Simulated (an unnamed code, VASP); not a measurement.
# Cross-check of CCl between VASP and the unnamed code, part 2 of 2

Wanted: the spread between two codes on one cell, functional and k mesh. Of the first pair: The structure shown is the end of the unnamed-code relaxation below.

VASP 6.6.1 and the unnamed code.

So far. Step 3 (VASP: single point, LDA, relaxed cell, pair 1): The run ends at a pressure of -0.06 GPa, with forces up to 0.082 eV/Å.

### 4. Comparison

Known differences besides the potentials themselves: the two LDA forms differ slightly; the unnamed code cuts the interaction across the vacuum, VASP repeats the sheet with a dipole correction (LDIPOL); the cutoff is 420 eV in the unnamed code and 520 eV in VASP; VASP's log shows a relativistic correction to its local exchange, the unnamed code's none. Total energies have different zeros and are not compared.

The two programs side by side:

| quantity | unnamed code | VASP | difference |
| --- | --- | --- | --- |
| gap on the k mesh (eV) | 1.178 | 1.206 | -0.028 |

Forces (eV/Å; atoms numbered as in POSCAR):

| atom | unnamed code x, y, z | VASP x, y, z |
| --- | --- | --- |
| C1 | 0.000, 0.000, 0.001 | 0.000, 0.000, -0.082 |
| C2 | 0.000, 0.000, -0.001 | 0.000, 0.000, 0.082 |
| Cl3 | 0.000, 0.000, 0.001 | 0.000, 0.000, 0.078 |
| Cl4 | 0.000, 0.000, -0.001 | 0.000, 0.000, -0.078 |

The forces differ by 46 meV/Å r.m.s., where the r.m.s. force is 0.000 eV/Å in the unnamed code and 0.046 eV/Å in VASP: the atoms lie near their places of rest in the unnamed code, so a percentage would say little (all taken over all components). A gap on the mesh is an upper bound, since the band edges may lie between its points. Where the cell holds vacuum, a pressure given here is an average over it and none of the material.

### 5. The unnamed code: relaxation, LDA

The two programs are compared at the cell with which this relaxation starts, whose forces are those of its first step.

The structure compared here is the start of the unnamed-code relaxation; VASP solves that cell, so the two are compared at the walk's first step.

File input.yaml:

```yaml
crystal:
  lattice:
    - [2.52437, 0.0, 0.0]
    - [-1.26219, 2.18617, 0.0]
    - [0.0, 0.0, 17.01529]
  atoms:
    - { symbol: C, position: [0.0, 0.0, 0.484858] }
    - { symbol: C, position: [0.333333, 0.666667, 0.515142] }
    - { symbol: Cl, position: [0.0, 0.0, 0.382009] }
    - { symbol: Cl, position: [0.333333, 0.666667, 0.617991] }
  periodic: [true, true, false]
kpoints:
  mp_grid: { grid: [9, 9, 1] }
hamiltonian:
  xc: lda
  pseudopotentials: { kind: paw, paw: { folder: soft_1 }, xc_functional: pbe }
scf:
  occupations: { method: gaussian, width: 0.1 }
output:
  forces: true
  stress: true
  eigenvalues: true
relax:
  adjacent_minimum: "off"
  f_tol: 0.05
  max_steps: 80
  cell: { stress_2d_tol: 0.02 }
```

Command:

```console
dft run input.yaml --threads 8 --pin off --max-ram 16384MiB --backend cpu --events-out ev --progress --plain --runs-dir out
```

Numbers of over 12 decimals in the logs are rounded to 6 here.

Output:

```text
[...]
cell:  # Å, volume = 222.8462 Å³
    - [2.843249, 3.251405130005233e-6, 0]
    - [-1.421627, 2.462324, 0]
    - [0, 0, 31.83060432956]
  atoms:
    - { symbol: C, position: [-3.221530053084567e-17, -3.254772688547487e-17, 0.259493] }
    - { symbol: C, position: [0.333333, 0.666667, 0.275065] }
    - { symbol: Cl, position: [-3.1980876625335736e-17, -3.2782150790984815e-17, 0.204949] }
    - { symbol: Cl, position: [0.333333, 0.666667, 0.329608] }
[key lines of the parts left out:]
SCF converged after 7 iterations
Free energy (F): -2571.519748 eV
Fermi energy:    -3.147606 eV
P = ½ c Tr σ = 0.0025 N/m
```

Run time: 5.3 s. Hardware: 8 threads of Arm Neoverse V2, shared host; peak memory 0.5 GiB.

### 6. VASP: single point, LDA, start cell, pair 2

The same cell, functional (in two slightly different forms), mesh and smearing now go to VASP, with its own data sets.

File INCAR:

```
SYSTEM = CCl
PREC = Accurate
ENCUT = 520
EDIFF = 1E-06
NELM = 120
ISMEAR = 0
SIGMA = 0.1
LREAL = .FALSE.
ALGO = Normal
GGA = CA
NBANDS = 17
LORBIT = 11
LWAVE = .FALSE.
LCHARG = .FALSE.
ISIF = 2
LDIPOL = .TRUE.
IDIPOL = 3
DIPOL = 0.5 0.5 0.267
LVHAR = .TRUE.
LASPH = .TRUE.
GGA_COMPAT = .FALSE.
EFERMI = MIDGAP
NELMDL = -8
KPAR = 2
```

File POSCAR:

```
CCl
1.0
    2.5243710000      0.0000030000      0.0000000000
   -1.2621880000      2.1861680000      0.0000000000
    0.0000000000      0.0000000000     31.8306040000
C Cl
2 2
Direct
    0.0000000000      0.0000000000      0.2591844943
    0.3333331251      0.6666665142      0.2753730655
    0.0000000000      0.0000000000      0.2042058014
    0.3333331251      0.6666665142      0.3303517583
```

File KPOINTS:

```
Automatic mesh
0
Gamma
9 9 1
0 0 0
```

The projector-augmented-wave data sets are C and Cl (LDA family, release 64).

Command:

```console
mpirun -np 2 vasp_std
```

Output:

```text
[... set-up lines as in an earlier step ...]
 entering main loop
       N       E                     dE             d eps       ncg     rms          rms(c)
DAV:   1     0.218274797964E+03    0.21827E+03   -0.85462E+03   408   0.988E+02
DAV:   2     0.302246177801E+01   -0.21525E+03   -0.19342E+03   656   0.210E+02
DAV:   3    -0.209871119176E+02   -0.24010E+02   -0.23828E+02   535   0.919E+01
DAV:   4    -0.214295130695E+02   -0.44240E+00   -0.43725E+00   565   0.146E+01
[...]
DAV:  21    -0.203954590536E+02   -0.84817E-05   -0.59876E-07   431   0.171E-03    0.154E-03
DAV:  22    -0.203954641286E+02   -0.50750E-05   -0.25387E-07   438   0.125E-03    0.948E-04
DAV:  23    -0.203954645031E+02   -0.37449E-06   -0.27324E-08   418   0.760E-04
   1 F= -.20395465E+02 E0= -.20391804E+02  d E =-.732096E-02
```

Hardware: 2 MPI ranks of AMD EPYC 7R43 (Zen 3), shared host.

OUTCAR, selected parts (step 6):

```text
  Total       16.0820420     16.0820433      1.4322804      0.0000007      0.0000000      0.0000000
  in kB      146.6796557    146.6796671     13.0634154      0.0000066      0.0000000      0.0000000
  external PRESSURE =     102.1409127 kB  Pullay stress =       0.0000000 kB

 POSITION                                       TOTAL-FORCE (eV/Angst)
 -----------------------------------------------------------------------------------
      0.00000      0.00000      8.25000         0.000000      0.000000      1.725898
     -0.00000      1.45745      8.76529        -0.000000     -0.000000     -1.725898
      0.00000      0.00000      6.49999        -0.000000      0.000000     -0.588338
     -0.00000      1.45745     10.51530         0.000000      0.000000      0.588338
 -----------------------------------------------------------------------------------
    total drift:                                0.000362      0.000362      0.000159

  FREE ENERGIE OF THE ION-ELECTRON SYSTEM (eV)
  ---------------------------------------------------
  free  energy   TOTEN  =       -20.3954645031 eV

  energy  without entropy=      -20.3881435395  energy(sigma->0) =      -20.39180402

[... 1 part as in an earlier step ...]

[... 2 further parts left out ...]
[key lines of the parts left out:]
E-fermi :  -0.3259
```

The run ends at a pressure of 10.21 GPa, with forces up to 1.7 eV/Å.

### 7. Side by side

What differs besides the data sets and the points named for the pairs above, as far as they apply: the unnamed code takes its cutoff from its data sets, VASP runs at 520 eV. Total energies have different zeros and are not compared.

Forces (eV/Å; atoms numbered as in POSCAR):

| atom | unnamed code x, y, z | VASP x, y, z |
| --- | --- | --- |
| C1 | 0.000, 0.000, 1.878 | 0.000, 0.000, 1.726 |
| C2 | 0.000, 0.000, -1.878 | 0.000, 0.000, -1.726 |
| Cl3 | 0.000, 0.000, -0.703 | 0.000, 0.000, -0.588 |
| Cl4 | 0.000, 0.000, 0.703 | 0.000, 0.000, 0.588 |

The forces differ by 78 meV/Å r.m.s., which is 10.5 % of the r.m.s. force of 0.744 eV/Å (both taken over all components). Where the cell holds vacuum, a pressure given here is an average over it and none of the material.

### 8. The unnamed code: relaxation, LDA

This run makes the geometry at which the two programs are then compared.

The structure compared here is the end of the unnamed-code relaxation.

This is the run of step 5 again, met here at its other cell.

### 9. VASP: single point, LDA, relaxed cell, pair 3

The same cell, functional (in two slightly different forms), mesh and smearing now go to VASP, with its own data sets.

INCAR is that of step 6.

File POSCAR:

```
CCl
1.0
    2.8432487974      0.0000032514      0.0000000000
   -1.4216272145      2.4623240621      0.0000000000
    0.0000000000      0.0000000000     31.8306043296
C Cl
2 2
Direct
    0.0000000000      0.0000000000      0.2594929784
    0.3333333333      0.6666666667      0.2750645759
    0.0000000000      0.0000000000      0.2049493311
    0.3333333333      0.6666666667      0.3296082231
```

KPOINTS is that of step 6.

Command:

```console
mpirun -np 2 vasp_std
```

Output:

```text
[... set-up lines as in an earlier step ...]
 entering main loop
       N       E                     dE             d eps       ncg     rms          rms(c)
DAV:   1     0.213792121498E+03    0.21379E+03   -0.81080E+03   408   0.967E+02
DAV:   2     0.723402301711E+01   -0.20656E+03   -0.19290E+03   633   0.199E+02
DAV:   3    -0.221669651850E+02   -0.29401E+02   -0.29291E+02   539   0.963E+01
DAV:   4    -0.227773828547E+02   -0.61042E+00   -0.60743E+00   587   0.166E+01
[... 21 cycles as in an earlier step ...]
   1 F= -.22274425E+02 E0= -.22274425E+02  d E =-.343827E-18
```

From OUTCAR (step 9):

```text
[... 6 parts as in an earlier step ...]

[... 1 further part left out ...]
[key lines of the parts left out:]
E-fermi :  -0.7948
```

The run ends at a pressure of -0.06 GPa, with forces up to 0.082 eV/Å.

### 10. Side by side

Compared:

| quantity | unnamed code | VASP | difference |
| --- | --- | --- | --- |
| gap on the k mesh (eV) | 1.178 | 1.206 | -0.028 |

Forces (eV/Å; atoms numbered as in POSCAR):

| atom | unnamed code x, y, z | VASP x, y, z |
| --- | --- | --- |
| C1 | 0.000, 0.000, 0.001 | 0.000, 0.000, -0.082 |
| C2 | 0.000, 0.000, -0.001 | 0.000, 0.000, 0.082 |
| Cl3 | 0.000, 0.000, 0.001 | 0.000, 0.000, 0.078 |
| Cl4 | 0.000, 0.000, -0.001 | 0.000, 0.000, -0.078 |

The forces differ by 46 meV/Å r.m.s., where the r.m.s. force is 0.000 eV/Å in the unnamed code and 0.046 eV/Å in VASP: the atoms lie near their places of rest in the unnamed code, so a percentage would say little (all taken over all components). A gap on the mesh is an upper bound, since the band edges may lie between its points. Where the cell holds vacuum, a pressure given here is an average over it and none of the material.

### 11. Outcome

| Property | Result |
| --- | --- |
| r.m.s. force difference (single point, LDA, relaxed cell, pair 1) | 46 meV/Å |
| r.m.s. force difference (single point, LDA, start cell, pair 2) | 10 % of the r.m.s. force |
| r.m.s. force difference (single point, LDA, relaxed cell, pair 3) | 46 meV/Å |

The r.m.s. force difference is 46 meV/Å (single point, LDA, relaxed cell, pair 1), beyond the 12 meV/Å picked in this series as the mark of a large difference. What causes the difference of the single point, LDA, relaxed cell, pair 1 pair stays open here. What causes the difference of the single point, LDA, start cell, pair 2 pair stays open here. What causes the difference of the single point, LDA, relaxed cell, pair 3 pair stays open here. Pairs 1 and 3 hold one cell, so they aren't independent. How closely two codes agree says nothing of how well the functional describes the real material.

[Lines on the potential files, build, host, timing and source positions are cut from VASP's logs without a mark.]

[Logs are printed without paths, hosts, clocks, repeated set-up lines and the standing remarks that a program may print on its own settings, such as how far it seeks lower states.]

[Hosts, paths, dates, database ids (printed as entryN), source tags and the programs' standing remarks are cut or masked in the printed files.]

[VASP runs that did not converge can be left out without a line of their own.]
